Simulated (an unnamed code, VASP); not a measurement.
# Si33O64 (start site: Si_i (4-fold void)): VASP beside the unnamed code, part 2 of 2

Aim: how closely do two programs agree when they are given the same cell, functional and k mesh? Of the first pair: The structure shown is the start of the unnamed-code relaxation below; VASP solves that cell, so the two are compared at the walk's first step.

VASP 6.6.1 and the unnamed code.

So far. Step 3 (VASP: single point, r2SCAN, start cell, pair 1): The run ends at a pressure of -1.21 GPa, with forces up to 11 eV/Å.

## (4) Side by side

Known differences besides the potentials themselves: VASP starts from the moments at which the unnamed code ended; VASP keeps PBE cores, the unnamed code makes them for the functional; fixed occupations in the unnamed code, narrow Gaussian smearing in VASP; the cutoff is 500 eV in the unnamed code and 580 eV in VASP (PREC = Accurate, projectors in real space). Total energies have different zeros and are not compared.

Forces on 10 of the 97 atoms, those with the largest forces and the largest differences (eV/Å; atoms numbered as in POSCAR):

```tsv
atom	unnamed code x, y, z	VASP x, y, z
Si8	2.185, 0.076, -5.738	2.195, 0.043, -5.735
Si13	-0.329, 3.652, 2.883	-0.313, 3.666, 2.846
Si20	-9.465, 0.374, 2.160	-9.461, 0.382, 2.150
Si22	1.210, 8.454, -4.073	1.208, 8.494, -4.050
Si26	0.631, -3.219, 5.673	0.619, -3.203, 5.672
Si29	-0.063, -10.162, -4.551	-0.075, -10.220, -4.513
Si31	9.337, -1.741, 3.080	9.360, -1.737, 3.052
O77	1.676, 1.718, 0.706	1.655, 1.726, 0.599
O79	0.967, 2.705, -0.846	1.010, 2.808, -0.820
O88	0.585, -1.029, -1.752	0.568, -1.137, -1.713
```

The forces differ by 22 meV/Å r.m.s., which is 1.3 % of the r.m.s. force of 1.719 eV/Å (both taken over all components). VASP's last cycles still show a density residual of 3e-03, so its state may not be settled. Moments aren't recorded for both runs of this pair, so they may hold unlike magnetic states. The cell carries a charge of +3 e against a uniform background, so its pressure also hangs on how the neutralising background is counted, and in a defect's cell a gap may be the spacing between its levels.

## (5) the unnamed code: relaxation, r2SCAN

This run makes the geometry at which the two programs are then compared.

The structure compared here is the end of the unnamed-code relaxation.

This is the run of step 2 again, met here at its other cell.

## (6) VASP: single point, r2SCAN, relaxed atoms in a fixed cell, pair 2

The same cell, functional and mesh now go to VASP, with its own data sets.

The input, INCAR:

```
SYSTEM = Si33O64
PREC = Accurate
ENCUT = 580
EDIFF = 1E-06
NELM = 200
ISMEAR = 0
SIGMA = 0.01
LREAL = Auto
ALGO = Normal
METAGGA = R2SCAN
LASPH = .TRUE.
NELECT = 513
NBANDS = 324
ISPIN = 2
MAGMOM = -0 0 -0 -0 0 -0 0 0 0 -0 -0 0 0 -0 -0 0 -0 0 -0 0.05 -0 0 -0 0 -0 0 0 0 0 -0 -0 0 0.05 0 -0 0 0 0.05 -0 0 -0 -0 0 0 -0 0 -0 0 -0 0.05 0 0.05 0 0 -0 0 -0 -0 0 -0 0 0 -0 0 -0 0 0.05 0 -0 0 -0 0 -0 0 -0 0 0.05 0 -0 0 -0 -0 0 -0 -0 0 -0 0.05 -0 0 0 0 0 0 -0 0 -0
LORBIT = 11
LWAVE = .FALSE.
LCHARG = .FALSE.
ISIF = 2
ISYM = 0
NUPDOWN = 1
GGA_COMPAT = .FALSE.
LMIXTAU = .TRUE.
```

The input, POSCAR:

```
Si33O64
1.0
    0.0000000000      8.3695907200      5.3368095000
    8.3695907200      0.0000000000      5.3368095000
    8.3695907200      8.3695907200      0.0000000000
Si O
33 64
Direct
    0.9994330038      0.0015079217      0.0001839329
    0.2591505299      0.2463647976      0.2505321942
[... 3 atom lines left out ...]
    0.2468781403      0.2489309513      0.7527549971
[... 1 atom line left out ...]
    0.3726967179      0.3756751950      0.8770681547
[... 2 atom lines left out ...]
    0.1286319207      0.6316170835      0.1211465650
[... 1 atom line left out ...]
    0.0110877409      0.5027366216      0.5044314806
[... 3 atom lines left out ...]
    0.4980620858      0.9982245694      0.0040569614
[... 2 atom lines left out ...]
    0.9252929412      0.3230624651      0.2932583137
[... 1 atom line left out ...]
    0.7456479786      0.2372941090      0.7698357897
    0.6167580894      0.1197283729      0.6330024804
[... 2 atom lines left out ...]
    0.7434008165      0.7621365135      0.2464611087
[... 1 atom line left out ...]
    0.8726927781      0.8756690587      0.3770727401
    0.4862408171      0.5049875559      0.5036095603
[... 1 atom line left out ...]
    0.6120747808      0.6362884815      0.6268151025
[... 1 atom line left out ...]
    0.8200999932      0.4282813336      0.4608900125
[... 4 atom lines left out ...]
    0.0360291597      0.2123234517      0.3731910008
[... 3 atom lines left out ...]
    0.9964025978      0.0028356989      0.6538177580
    0.2440373981      0.2505696761      0.9085496502
[... 3 atom lines left out ...]
    0.2707628002      0.4721422474      0.6289400409
[... 1 atom line left out ...]
    0.4685664056      0.2803734251      0.6275755650
    0.0113058288      0.5147938020      0.1332753570
[... 1 atom line left out ...]
    0.0117824117      0.5144500800      0.3431437406
[... 1 atom line left out ...]
    0.0280993486      0.7232663854      0.3788794280
[... 3 atom lines left out ...]
    0.9945233802      0.5011080389      0.6572157939
[... 2 atom lines left out ...]
    0.2478075445      0.7501625362      0.5991070884
[... 2 atom lines left out ...]
    0.2202627028      0.5310345498      0.8723790036
    0.4671694948      0.7812034311      0.6268348702
[... 1 atom line left out ...]
    0.7336093325      0.2368948885      0.4110012061
[... 3 atom lines left out ...]
    0.7765219076      0.4718363101      0.1262641197
[... 2 atom lines left out ...]
    0.4955815626      0.0000767357      0.6559064066
    0.7472868702      0.2538681927      0.9044166277
    0.4970712613      0.9985361664      0.8509540092
    0.7340818534      0.2365447266      0.6208769802
    0.5251279833      0.2203028914      0.8817738686
    0.7798965668      0.4683706465      0.6073993830
    0.7191477654      0.0233335433      0.8841855495
    0.9688708665      0.2795065704      0.6278824285
[... 1 atom line left out ...]
    0.7461144377      0.7524807200      0.4041470442
    0.4998271115      0.4993768591      0.3494724562
    0.7489900307      0.7485122382      0.1003242918
    0.5218452066      0.7265421183      0.3756745425
[... 1 atom line left out ...]
    0.7093744524      0.5390137530      0.3809462386
    0.9680089316      0.7798452774      0.1281211405
    0.4958838540      0.5022861400      0.6543479936
[... 1 atom line left out ...]
    0.5013562336      0.5007683819      0.8455958442
    0.7476138005      0.7469821723      0.5993554553
[... 1 atom line left out ...]
    0.7773773349      0.9714907326      0.6260315353
[... 1 atom line left out ...]
    0.9692040331      0.7737102866      0.6306649613
```

The input, KPOINTS:

```
Points of the shifted mesh
1
Reciprocal
 0.2500000000  0.2500000000  0.2500000000 1
```

The projector-augmented-wave data sets are Si and O (PBE family, release 64).

Run with:

```sh
$ export OMP_NUM_THREADS=3
$ mpirun -np 1 vasp_std
```

Numbers of over 12 decimals in the logs are rounded to 6 here.

What it wrote:

```text
[banner, memory and clock lines left out]
running    1 mpi-ranks, on    1 nodes
[...]
Offloading initialized ...    1 GPUs detected
[...]
[... a notice as in an earlier step ...]

 LDA part: xc-table for (None), standard interpolation
 POSCAR, INCAR and KPOINTS ok, starting setup
[...]
entering main loop
       N       E                     dE             d eps       ncg     rms          rms(c)
DAV:   1     0.283632552587E+04    0.28363E+04   -0.31562E+05  1296   0.175E+03
DAV:   2    -0.996679280719E+03   -0.38330E+04   -0.37392E+04  1520   0.376E+02
DAV:   3    -0.119315079093E+04   -0.19647E+03   -0.19518E+03  1568   0.860E+01
DAV:   4    -0.119565166925E+04   -0.25009E+01   -0.24905E+01  1536   0.105E+01
DAV:   5    -0.119569116616E+04   -0.39497E-01   -0.39423E-01  1520   0.120E+00BRMIX: very serious problems
 the old and the new charge density differ
 old charge density:   516.00000 new  513.00000
    0.732E+01
DAV:   6    -0.969995050560E+03    0.22570E+03   -0.16840E+02  1464   0.225E+01    0.405E+01
DAV:   7    -0.973046571929E+03   -0.30515E+01   -0.31401E+01  1496   0.107E+01    0.145E+01
DAV:   8    -0.973716787814E+03   -0.67022E+00   -0.26818E+00  1488   0.359E+00    0.496E+00
DAV:   9    -0.973791891228E+03   -0.75103E-01   -0.37468E-01  1488   0.129E+00    0.201E+00
[...]
DAV:  14    -0.973826106971E+03   -0.19113E-04   -0.88474E-05  1472   0.198E-02    0.275E-02
DAV:  15    -0.973826108110E+03   -0.11396E-05   -0.12510E-05  1464   0.898E-03    0.224E-02
DAV:  16    -0.973826107388E+03    0.72249E-06   -0.36271E-06  1128   0.413E-03
   1 F= -.97382611E+03 E0= -.97382611E+03  d E =-.160732E-49  mag=     1.0001
```

Hardware: 1 × NVIDIA H100 80GB HBM3 (shared with other runs) with 1 MPI rank × 3 threads of AMD EPYC 7R13 (Zen 3), shared host.

OUTCAR, selected parts (step 6):

```text
  Total      -10.3585655    -10.4452174     -1.4340527     -6.9586769     -0.1670347     -0.2427300
  in kB      -22.1967843    -22.3824656     -3.0729505    -14.9113551     -0.3579291     -0.5201324
  external PRESSURE =     -15.8840668 kB  Pullay stress =       0.0000000 kB

 POSITION                                       TOTAL-FORCE (eV/Angst)
 -----------------------------------------------------------------------------------
      0.01416      8.36638      5.34183         0.008457     -0.007266     -0.003887
      4.15882      4.26584      2.69784         0.017232      0.005660     -0.016215
      2.02873      2.18147      1.32551        -0.009600      0.002452     -0.003515
      6.30017      6.27526      3.99389        -0.000402      0.001647     -0.001264
     12.52836      4.26574      5.28984         0.014733      0.003645      0.016303
      8.38370      8.36652      2.64604         0.008440     -0.005914      0.005601
      6.28902      6.28753      1.32546        -0.012968      0.007047     -0.003178
     10.48495     10.46002      3.99392        -0.000419      0.002169     -0.003042
     12.54071     16.60581      8.07881        -0.008460     -0.021069     -0.006773
      8.38882      4.20274      5.33927        -0.011086     -0.003844      0.011464
[...]
7.69969      9.12554      6.66241         0.027097     -0.014738      0.000768
      7.59931      9.17416      9.32796        -0.013613      0.018519     -0.009462
      9.68055      9.62697      5.32704        -0.025448     -0.008766      0.006602
[...]
-----------------------------------------------------------------------------------
    total drift:                               -0.033345      0.037912     -0.014829

  FREE ENERGIE OF THE ION-ELECTRON SYSTEM (eV)
  ---------------------------------------------------
  free  energy   TOTEN  =      -973.8261073877 eV

  energy  without entropy=     -973.8261073877  energy(sigma->0) =     -973.82610739

 magnetization (x)
# of ion       s       p       d       tot
------------------------------------------
    1       -0.000  -0.000   0.000  -0.000
    2        0.000   0.001   0.000   0.001
    3       -0.000  -0.000   0.000  -0.000
    4        0.000  -0.000   0.000  -0.000
    5        0.000   0.001   0.000   0.001
    6       -0.000  -0.000   0.000  -0.000
    7        0.000   0.000   0.000   0.000
    8        0.000  -0.000   0.000   0.000
    9        0.000   0.001   0.000   0.001
   10       -0.000  -0.000   0.000  -0.000
   11       -0.000  -0.001   0.000  -0.001
   12        0.001   0.000   0.000   0.002
   13        0.000   0.001   0.000   0.001
[...]
--------------------------------------------------
tot          0.112   0.474   0.000   0.586

[... 1 part as in an earlier step ...]

[... 2 further parts left out ...]
[key lines of the parts left out:]
E-fermi :   8.0206
```

The run ends at a pressure of -1.59 GPa, with forces up to 0.11 eV/Å.

## (7) Comparison

What differs besides the data sets and the points named for the pairs above, as far as they apply: site moments are counted in spheres of each program's own size. Total energies have different zeros and are not compared.

Both answers:

```tsv
quantity	unnamed code	VASP	difference
total moment, fixed by the input (μB)	1.00	1.00	0.00
moment on Si20 (μB)	0.05	0.12	-0.07
moment on Si33 (μB)	0.05	0.12	-0.07
moment on O50 (μB)	0.05	0.05	0.00
moment on O52 (μB)	0.05	0.05	0.00
moment on O77 (μB)	0.05	0.05	0.00
moment on O67 (μB)	0.05	0.05	0.00
```

The largest component of a force difference here is 99 meV/Å. The cell carries a charge of +3 e against a uniform background, so its pressure also hangs on how the neutralising background is counted, and in a defect's cell a gap may be the spacing between its levels.

## (8) Outcome

| Quantity | Value |
| --- | --- |
| r.m.s. force difference (single point, r2SCAN, start cell, pair 1) | 1.3 % of the r.m.s. force |
| r.m.s. force difference (single point, r2SCAN, relaxed atoms in a fixed cell, pair 2) | 18 meV/Å |

**Reading.** The r.m.s. force difference is 18 meV/Å (single point, r2SCAN, relaxed atoms in a fixed cell, pair 2), beyond the 12 meV/Å picked in this series as the mark of a large difference. What causes the difference of the single point, r2SCAN, relaxed atoms in a fixed cell, pair 2 pair stays open here. Such differences can come from data sets, numerical settings and the points named under the comparisons, not from the functional's error against experiment.

[Lines on the potential files, build, host, timing and source positions are cut from VASP's logs without a mark.]

[Logs are printed without paths, hosts, clocks, repeated set-up lines and the standing remarks that a program may print on its own settings, such as how far it seeks lower states.]

[Hosts, paths, dates, database ids (printed as entryN), source tags and the programs' standing remarks are cut or masked in the printed files.]

[VASP runs that did not converge can be left out without a line of their own.]
